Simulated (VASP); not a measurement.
VASP input:

### KPOINTS
```
Automatic mesh
0
Gamma
11 11 11
0 0 0
```

### POSCAR
```
Nb
1
   -1.6830000000     1.6830000000     1.6830000000
    1.6830000000    -1.6830000000     1.6830000000
    1.6830000000     1.6830000000    -1.6830000000
Nb
2
Direct
  0.0000000000   0.0000000000   0.0000000000
  0.0500000000   0.0500000000   0.0500000000
```

**INCAR**
```
SYSTEM = Nb
PREC = Accurate
ENCUT = 400
EDIFF = 1E-6
NELM = 40
ALGO = Normal
LREAL = .FALSE.
LASPH = .TRUE.
ISMEAR = 1
SIGMA = 0.1
GGA = PE
LMAXMIX = 4
LWAVE = .FALSE.
LCHARG = .FALSE.
ISIF = 2
```

POTCAR, in this order: Nb_sv (PBE.64 set). Program: vasp_std.

Q: What happens when VASP runs on this input?

A: There is a fault: one atom is typed twice, on or next to the same site. VASP stops with an error: Orbital orthonormalization failed in the inversion of matrix LAPACK: Routine ZPOTRF failed! kpoint: 1 spin: 1 Possible solutions for this issue are: - Please check whether the atoms are too close to each other. - Decreasing POTIM might help during relaxations or MDs. - Deleting CHGCAR or WAVECAR if incompatible with the structure. - Try calculating without symmetrizing (ISYM = 0 or ISYM = -1). ----> I REFUSE TO CONTINUE WITH THIS SICK JOB ... BYE!!! <----

standard output:
```
 POSCAR found type information on POSCAR Nb
 POSCAR found :  1 types and       2 ions
 Reading from existing POTCAR
 Reading from existing POTCAR
 LDA part: xc-table for (Slater+PW92), standard interpolation

 -----------------------------------------------------------------------------
|                                                                             |
|           W    W    AA    RRRRR   N    N  II  N    N   GGGG   !!!           |
|           W    W   A  A   R    R  NN   N  II  NN   N  G    G  !!!           |
|           W    W  A    A  R    R  N N  N  II  N N  N  G       !!!           |
|           W WW W  AAAAAA  RRRRR   N  N N  II  N  N N  G  GGG   !            |
|           WW  WW  A    A  R   R   N   NN  II  N   NN  G    G                |
|           W    W  A    A  R    R  N    N  II  N    N   GGGG   !!!           |
|                                                                             |
|     The distance between some ions is very small. Please check the          |
|     nearest-neighbor list in the OUTCAR file.                               |
|     I HOPE YOU KNOW WHAT YOU ARE DOING!                                     |
|                                                                             |
 -----------------------------------------------------------------------------

 POSCAR, INCAR and KPOINTS ok, starting setup
 WAVECAR not read

 -----------------------------------------------------------------------------
|                                                                             |
|     EEEEEEE  RRRRRR   RRRRRR   OOOOOOO  RRRRRR      ###     ###     ###     |
|     E        R     R  R     R  O     O  R     R     ###     ###     ###     |
|     E        R     R  R     R  O     O  R     R     ###     ###     ###     |
|     EEEEE    RRRRRR   RRRRRR   O     O  RRRRRR       #       #       #      |
|     E        R   R    R   R    O     O  R   R                               |
|     E        R    R   R    R   O     O  R    R      ###     ###     ###     |
|     EEEEEEE  R     R  R     R  OOOOOOO  R     R     ###     ###     ###     |
|                                                                             |
|     Orbital orthonormalization failed in the inversion of matrix            |
|     LAPACK: Routine ZPOTRF failed! kpoint: 1 spin: 1                        |
|                                                                             |
|     Possible solutions for this issue are:                                  |
|     - Please check whether the atoms are too close to each other.           |
|     - Decreasing POTIM might help during relaxations or MDs.                |
|     - Deleting CHGCAR or WAVECAR if incompatible with the structure.        |
|     - Try calculating without symmetrizing (ISYM = 0 or ISYM = -1).         |
|                                                                             |
|       ---->  I REFUSE TO CONTINUE WITH THIS SICK JOB ... BYE!!! <----       |
|                                                                             |
 -----------------------------------------------------------------------------
```

To mend it, correct POSCAR.
File POSCAR:
```
Nb
1
   -1.6830000000     1.6830000000     1.6830000000
    1.6830000000    -1.6830000000     1.6830000000
    1.6830000000     1.6830000000    -1.6830000000
Nb
1
Direct
  0.0000000000   0.0000000000   0.0000000000
```
The mended run (PBE GGA, plane waves, VASP's PBE PAW potentials (set 64)) converges, and its OSZICAR ends with
```
   1 F= -.10184545E+02 E0= -.10184645E+02  d E =0.300664E-03
```

The compound is Nb in the bcc structure. The cell was not relaxed at this level; the lattice is uniformly stretched (pressure −8.1 GPa in the mended run).
